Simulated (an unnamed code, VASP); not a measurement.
**MoS2 in two plane-wave programs**

One calculation is typed for both programs; each brings its own data sets. How far apart do they land? The cell is taken from a series of runs on this material, whose earlier steps may have relaxed, scaled, displaced or heated it; both programs get it as it stands.

Main program and level: unnamed code; plane waves, with VASP 6.6.1 beside it; HSE06.

### Step 1. The starting structure

The cell holds 3 atoms: 1 Mo and 2 S. Its edges and angles: a = 3.185 Å, b = 3.196 Å, c = 29.500 Å, α = 90.0°, β = 90.0°, γ = 119.9°. Vacuum lies along c.

Coordinates:

```
Mo S
1.0
     3.18454    0.00000    0.00000
    -1.59227    2.77168    0.00000
     0.00000    0.00000   29.50000
Mo S
1 2
Direct
  0.33350 0.66701 0.50000
  0.66658 0.33316 0.55289
  0.66658 0.33316 0.44711
```

### Step 2. VASP: single point, HSE06

A single point takes one fixed geometry, so differences don't come from the geometry; what else differs is listed under the comparison.

Lines of VASP's logs that name or quote its potential files are left out.

The run reads the wave functions of an earlier VASP run, which isn't shown here.

The input, INCAR:

```
SYSTEM = MoS2
PREC = Accurate
ENCUT = 400
EDIFF = 1E-06
NELM = 100
ISMEAR = 0
SIGMA = 0.01
LREAL = .FALSE.
ALGO = Normal
LHFCALC = .TRUE.
AEXX = 0.25
GGA = PE
HFSCREEN = 0.208
LASPH = .TRUE.
NBANDS = 19
PRECFOCK = Fast
LORBIT = 11
LWAVE = .FALSE.
LCHARG = .FALSE.
KPAR = 4
NCORE = 2
ISIF = 2
LDIPOL = .TRUE.
IDIPOL = 3
DIPOL = 0.5 0.5 0.5
LVHAR = .TRUE.
```

The input, POSCAR:

```
MoS2
1.0
    3.1845368756      0.0000000000      0.0000000000
   -1.5922684378      2.7716792827      0.0000000000
    0.0000000000      0.0000000000     29.5000000000
Mo S
1 2
Direct
    0.3335037996      0.6670075992      0.5000000000
    0.6665814335      0.3331628670      0.5528922694
    0.6665814335      0.3331628670      0.4471077306
```

The input, KPOINTS:

```
Automatic mesh
0
Gamma
6 6 1
0 0 0
```

PAW data sets: Mo_sv and S (PBE family, release 64).

Command:

```console
$ mpirun -np 8 vasp_std
```

Numbers of over 12 decimals in the logs are rounded to 6 here.

What it wrote:

```text
[banner, memory and clock lines left out]
running    8 mpi-ranks, on    1 nodes
 distrk:  each k-point on    2 cores,    4 groups
 distr:  one band on    2 cores,    1 groups

 POSCAR found type information on POSCAR MoS
 POSCAR found :  2 types and       3 ions
 LDA part: xc-table for (Slater+PW92), standard interpolation
 found WAVECAR, reading the header
 POSCAR, INCAR and KPOINTS ok, starting setup
 FFT: planning ... GRIDC
 FFT: planning ... GRID_SOFT
 FFT: planning ... GRID
 reading WAVECAR
 the WAVECAR file was read successfully
 initial charge from wavefunction
 entering main loop
       N       E                     dE             d eps       ncg     rms          rms(c)
DAV:   1    -0.261678934270E+02   -0.26168E+02   -0.67847E-01   592   0.559E+00    0.267E+00
DAV:   2    -0.261416951970E+02    0.26198E-01   -0.15116E-01   527   0.302E+00    0.141E+00
DAV:   3    -0.261450425811E+02   -0.33474E-02   -0.78295E-03   570   0.581E-01    0.688E-01
DAV:   4    -0.261434619754E+02    0.15806E-02   -0.73775E-03   533   0.482E-01    0.330E-01
DAV:   5    -0.261435662534E+02   -0.10428E-03   -0.10242E-03   545   0.230E-01    0.179E-01
DAV:   6    -0.261435360468E+02    0.30207E-04   -0.40935E-04   565   0.126E-01    0.106E-01
DAV:   7    -0.261435464875E+02   -0.10441E-04   -0.26481E-05   539   0.464E-02    0.522E-02
DAV:   8    -0.261435541714E+02   -0.76839E-05   -0.17048E-05   610   0.254E-02    0.255E-02
DAV:   9    -0.261435594235E+02   -0.52522E-05   -0.24271E-06   492   0.114E-02    0.163E-02
DAV:  10    -0.261435639949E+02   -0.45713E-05   -0.81991E-07   465   0.544E-03    0.938E-03
DAV:  11    -0.261435674447E+02   -0.34498E-05   -0.24480E-07   382   0.388E-03    0.503E-03
DAV:  12    -0.261435703910E+02   -0.29463E-05   -0.13493E-07   457   0.210E-03    0.293E-03
DAV:  13    -0.261435723448E+02   -0.19538E-05   -0.64319E-08   366   0.131E-03    0.192E-03
DAV:  14    -0.261435742340E+02   -0.18892E-05   -0.62695E-08   393   0.104E-03    0.132E-03
DAV:  15    -0.261435754990E+02   -0.12651E-05   -0.33973E-08   350   0.758E-04    0.982E-04
DAV:  16    -0.261435766857E+02   -0.11866E-05   -0.36436E-08   363   0.635E-04    0.806E-04
DAV:  17    -0.261435775263E+02   -0.84059E-06   -0.23528E-08   331   0.489E-04
   1 F= -.26143578E+02 E0= -.26143578E+02  d E =-.558545E-73
```

OUTCAR, selected parts (step 2):

```text
ion  position               nearest neighbor table
   1  0.334  0.667  0.500-   2 2.41   3 2.41   2 2.41   3 2.41   2 2.42   3 2.42
   2  0.667  0.333  0.553-   1 2.41   1 2.41   1 2.42
   3  0.667  0.333  0.447-   1 2.41   1 2.41   1 2.42

  LATTYP: Found a base centered orthorhombic cell.
 ALAT       =     3.1845368756
 B/A-ratio  =     1.7407110616
 C/A-ratio  =     9.2635133937

 Subroutine GETGRP returns: Found  4 space group operations
 (whereof  4 operations were pure point group operations)

The static configuration has the point symmetry C_2v.

 Found     13 irreducible k-points:

   k-points           NKPTS =     13   k-points in BZ     NKDIM =     36   number of bands    NBANDS=     19

   dimension x,y,z NGX =    24 NGY =   24 NGZ =  192
   dimension x,y,z NGXF=    48 NGYF=   48 NGZF=  384

   ENCUT  =  400.0 eV  29.40 Ry    5.42 a.u.   5.19  5.21 48.11*2*pi/ulx,y,z

   NELECT =      26.0000    total number of electrons

 k-points in reciprocal lattice and weights: Automatic mesh
   0.00000000  0.00000000  0.00000000       0.028
   0.16666667  0.00000000  0.00000000       0.111
   0.33333333  0.00000000  0.00000000       0.111
   0.50000000 -0.00000000  0.00000000       0.056
   0.00000000  0.16666667  0.00000000       0.056
   0.16666667  0.16666667  0.00000000       0.111
   0.33333333  0.16666667  0.00000000       0.111
   0.50000000  0.16666667  0.00000000       0.111
  -0.33333333  0.16666667  0.00000000       0.056
   0.00000000  0.33333333  0.00000000       0.056
   0.16666667  0.33333333  0.00000000       0.111
   0.33333333  0.33333333  0.00000000       0.056
   0.00000000  0.50000000  0.00000000       0.028

  exchange ACFDT corr.  =         0.00000000  see jH, gK, PRB 81, 115126

 dipolmoment           0.000000      0.000000     -0.000000 electrons x Angstroem

 average (electrostatic) potential at core
       1 -79.7891       2 -91.0943       3 -91.0943

 E-fermi :  -3.5925

 k-point     1 :       0.0000    0.0000    0.0000
  band No.  band energies     occupation
    ...
      9      -6.7191      2.00000
     10      -5.7819      2.00000
     11      -5.4428      2.00000
     12      -5.4103      2.00000
     13      -3.7389      2.00000
     14      -0.2631      0.00000
     15      -0.2319      0.00000
     16      -0.0263      0.00000
     17       0.0218      0.00000
     18       2.3149      0.00000
    ...

 k-point     2 :       0.1667    0.0000    0.0000
  band No.  band energies     occupation
    ...
      9      -6.9942      2.00000
     10      -6.3097      2.00000
     11      -6.0510      2.00000
     12      -5.0373      2.00000
     13      -4.0805      2.00000
     14      -0.7520      0.00000
     15      -0.4467      0.00000
     16      -0.4203      0.00000
     17       0.4084      0.00000
     18       2.9161      0.00000
    ...

 k-point     3 :       0.3333    0.0000    0.0000
  band No.  band energies     occupation
    ...
      9      -8.1845      2.00000
     10      -6.9560      2.00000
     11      -5.6410      2.00000
     12      -5.3834      2.00000
     13      -4.8298      2.00000
     14      -0.8979      0.00000
     15      -0.7378      0.00000
     16       0.4725      0.00000
     17       1.2398      0.00000
     18       4.1910      0.00000
    ...

  Total       -1.8285211     -2.1143023     -1.8341157      0.0000000      0.0000000      0.0000000
  in kB      -11.2512111    -13.0096733    -11.2856357      0.0000000      0.0000000      0.0000000
  external PRESSURE =     -11.8488400 kB  Pullay stress =       0.0000000 kB

  energy-cutoff  :      400.00
  volume of cell :      260.38
      direct lattice vectors                 reciprocal lattice vectors
     3.184536876  0.000000000  0.000000000     0.314017403  0.180396052  0.000000000
    -1.592268438  2.771679283  0.000000000     0.000000000  0.360792104  0.000000000
     0.000000000  0.000000000 29.500000000     0.000000000  0.000000000  0.033898305

 POSITION                                       TOTAL-FORCE (eV/Angst)
 -----------------------------------------------------------------------------------
      0.00000      1.84873     14.75000         0.000000     -0.006210      0.000000
      1.59227      0.92342     16.31032        -0.000000      0.003105     -0.548683
      1.59227      0.92342     13.18968        -0.000000      0.003105      0.548683
 -----------------------------------------------------------------------------------
    total drift:                               -0.000010      0.000034     -0.000000

  FREE ENERGIE OF THE ION-ELECTRON SYSTEM (eV)
  ---------------------------------------------------
  free  energy   TOTEN  =       -26.1435775263 eV

  energy  without entropy=      -26.1435775263  energy(sigma->0) =      -26.14357753

 vacuum level on the upper side and lower side of the slab         2.626         2.626

 total charge
# of ion       s       p       d       tot
------------------------------------------
    1        2.288   6.226   3.863  12.377
    2        1.358   2.343   0.000   3.700
    3        1.358   2.343   0.000   3.700
--------------------------------------------------
tot          5.003  10.911   3.863  19.778

[... 3 further parts left out ...]
```

This run has no spin polarisation, so a moment on Mo, if there is one, isn't seen. The k-mesh is coarse for exact exchange; levels may shift by about 0.1 eV on a finer one.

(Continued in part 2 of 2.)

[Lines on the potential files, build, host, timing and source positions are cut from VASP's logs without a mark.]

[Logs are printed without paths, hosts, clocks, repeated set-up lines and the standing remarks that a program may print on its own settings, such as how far it seeks lower states.]

[Hosts, paths, dates, database ids (printed as entryN), source tags and the programs' standing remarks are cut or masked in the printed files.]

[VASP runs that did not converge can be left out without a line of their own.]
